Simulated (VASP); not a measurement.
Method: PBEsol GGA, VASP's PBE PAW potentials (set 64) (plane waves; VASP).

VASP input:

### POSCAR
```
TaS2
1
    1.6447724316     0.9496096889     6.1212544924
   -1.6447724316     0.9496096889     6.1212544924
    0.0000000000    -1.8992193779     6.1212544924
Ta S
1 2
Direct
  0.0000626204   0.0000626204   0.0000626204
  0.7518753741   0.7518753741   0.7518753741
  0.5813620054   0.5813620054   0.5813620054
```

**INCAR**
```
# general
SYSTEM  = TaS2
PREC    = Accurate
ENCUT   = 400
LREAL   = .False.
LASPH   = .True.

# electronic loop
EDIFF   = 1E-6
NELM    = 100
ALGO    = Normal
LMAXMIX = 6

# smearing
ISMEAR  = 1
SIGMA   = 0.1

# functional
GGA     = PS

# ions
IBRION  = 2
NSW     = 60
ISIF    = 3
EDIFFG  = -0.02

# output
LWAVE   = .False.
LCHARG  = .False.
```

KPOINTS:
```
K-points
0
gamma
  10 10 10
0 0 0
```

POTCAR, in this order: Ta_pv S (PBE.64 set). Program: vasp_std.

The resulting files:

**OSZICAR**
```
       N       E                     dE             d eps       ncg     rms          rms(c)
DAV:   1     0.128717541134E+03    0.12872E+03   -0.10295E+04  3504   0.113E+03
DAV:   2    -0.206102545119E+02   -0.14933E+03   -0.14777E+03  4516   0.290E+02
DAV:   3    -0.259853835377E+02   -0.53751E+01   -0.53302E+01  4740   0.554E+01
DAV:   4    -0.260446009579E+02   -0.59217E-01   -0.59187E-01  4546   0.639E+00
DAV:   5    -0.260458505454E+02   -0.12496E-02   -0.12492E-02  4857   0.844E-01    0.203E+01
DAV:   6    -0.247838795336E+02    0.12620E+01   -0.60615E+00  4270   0.164E+01    0.105E+01
DAV:   7    -0.246563287635E+02    0.12755E+00   -0.85812E-01  4300   0.562E+00    0.405E+00
DAV:   8    -0.246394813269E+02    0.16847E-01   -0.14777E-01  4499   0.276E+00    0.951E-01
DAV:   9    -0.246370616185E+02    0.24197E-02   -0.68712E-03  4475   0.649E-01    0.402E-01
DAV:  10    -0.246366970430E+02    0.36458E-03   -0.39218E-03  4530   0.430E-01    0.687E-02
DAV:  11    -0.246367228436E+02   -0.25801E-04   -0.33514E-04  4173   0.126E-01    0.326E-02
DAV:  12    -0.246367375888E+02   -0.14745E-04   -0.71387E-05  4698   0.655E-02    0.153E-02
DAV:  13    -0.246367354314E+02    0.21574E-05   -0.20895E-05  4313   0.343E-02    0.483E-03
DAV:  14    -0.246367356481E+02   -0.21671E-06   -0.11557E-06  3143   0.881E-03
   1 F= -.24636736E+02 E0= -.24636269E+02  d E =-.246367E+02
       N       E                     dE             d eps       ncg     rms          rms(c)
DAV:   1    -0.246376867942E+02   -0.95136E-03   -0.41049E-02  3487   0.164E+00    0.176E-01
DAV:   2    -0.246369975997E+02    0.68919E-03   -0.44538E-03  4681   0.442E-01    0.109E-01
DAV:   3    -0.246368950442E+02    0.10256E-03   -0.50773E-04  4271   0.149E-01    0.540E-02
DAV:   4    -0.246368534978E+02    0.41546E-04   -0.75628E-05  4383   0.552E-02    0.252E-02
DAV:   5    -0.246368484148E+02    0.50830E-05   -0.18153E-05  4667   0.281E-02    0.953E-03
DAV:   6    -0.246368488723E+02   -0.45746E-06   -0.89565E-07  2370   0.757E-03
   2 F= -.24636849E+02 E0= -.24636408E+02  d E =-.113224E-03
       N       E                     dE             d eps       ncg     rms          rms(c)
DAV:   1    -0.246370736908E+02   -0.22528E-03   -0.61419E-03  3487   0.635E-01    0.681E-02
DAV:   2    -0.246369696345E+02    0.10406E-03   -0.67142E-04  4640   0.171E-01    0.420E-02
DAV:   3    -0.246369541487E+02    0.15486E-04   -0.76720E-05  4362   0.578E-02    0.210E-02
DAV:   4    -0.246369475837E+02    0.65651E-05   -0.11552E-05  4278   0.216E-02    0.974E-03
DAV:   5    -0.246369463990E+02    0.11847E-05   -0.25654E-06  3492   0.109E-02    0.355E-03
DAV:   6    -0.246369463041E+02    0.94918E-07   -0.23814E-07  1887   0.411E-03
   3 F= -.24636946E+02 E0= -.24636496E+02  d E =-.210656E-03
       N       E                     dE             d eps       ncg     rms          rms(c)
DAV:   1    -0.246369486482E+02   -0.22492E-05   -0.72820E-05  3494   0.692E-02    0.738E-03
DAV:   2    -0.246369473115E+02    0.13368E-05   -0.82646E-06  4651   0.189E-02    0.473E-03
DAV:   3    -0.246369471310E+02    0.18047E-06   -0.86251E-07  2076   0.643E-03
   4 F= -.24636947E+02 E0= -.24636496E+02  d E =-.211483E-03
       N       E                     dE             d eps       ncg     rms          rms(c)
DAV:   1    -0.246374981885E+02   -0.55088E-03   -0.18895E-02  3746   0.137E+00    0.208E-01
DAV:   2    -0.246370825075E+02    0.41568E-03   -0.78879E-04  3788   0.248E-01    0.772E-02
DAV:   3    -0.246369647985E+02    0.11771E-03   -0.33463E-04  4460   0.150E-01    0.226E-02
DAV:   4    -0.246369623004E+02    0.24981E-05   -0.78763E-06  4726   0.251E-02    0.147E-02
DAV:   5    -0.246369602822E+02    0.20182E-05   -0.20348E-06  3441   0.120E-02    0.373E-03
DAV:   6    -0.246369599694E+02    0.31280E-06   -0.25760E-07  2076   0.466E-03
   5 F= -.24636960E+02 E0= -.24636520E+02  d E =-.128384E-04
```

File OUTCAR:
```
------------------------ aborting loop because EDIFF is reached ----------------------------------------
  FORCE on cell =-STRESS in cart. coord.  units (eV):
  Direction    XX          YY          ZZ          XY          YZ          ZX
  --------------------------------------------------------------------------------------
  Total       -0.0550546     -0.0550546     -0.0083266      0.0000000      0.0000000      0.0000000
  in kB       -1.5348841     -1.5348837     -0.2321388      0.0000000      0.0000000      0.0000000
  external PRESSURE =      -1.1006355 kB  Pullay stress =       0.0000000 kB
  volume of cell :       57.47
      direct lattice vectors                 reciprocal lattice vectors
     1.647233120  0.951030368  6.114037529     0.303539307  0.175248522  0.054519347
    -1.647233120  0.951030368  6.114037529    -0.303539307  0.175248522  0.054519347
    -0.000000000 -1.902060735  6.114037529     0.000000000 -0.350497045  0.054519347
  FREE ENERGIE OF THE ION-ELECTRON SYSTEM (eV)
  ---------------------------------------------------
  free  energy   TOTEN  =       -24.6369599694 eV

  energy  without entropy=      -24.6356393729  energy(sigma->0) =      -24.63651977

 reached required accuracy - stopping structural energy minimisation
```
(Selected blocks of OUTCAR.)

File CONTCAR:
```
TaS2
   1.00000000000000
     1.6472331203693642    0.9510303676970480    6.1140375286248130
    -1.6472331203693642    0.9510303676970480    6.1140375286248130
    -0.0000000000000000   -1.9020607354941275    6.1140375286247952
  Ta              S
     1     2
Direct
     0.0000505230551772    0.0000505230551772    0.0000505230551772
     0.7517742280594265    0.7517742280594265    0.7517742280594265
     0.5814752487854028    0.5814752487854028    0.5814752487854028
```

Without a dispersion term in the relaxation, distances and binding between the weakly bound layers, chains or molecules are unreliable, and so is what depends on them.

The structure was generated: TaS2 was put into the 3R-MoS2 type (R3m), which need not be its known phase. This run relaxes it. Symmetry was kept, so distortions that lower it aren't found. The start is the result of an earlier pass. The electron count is odd and the run is not spin-polarised, which forces a metal.
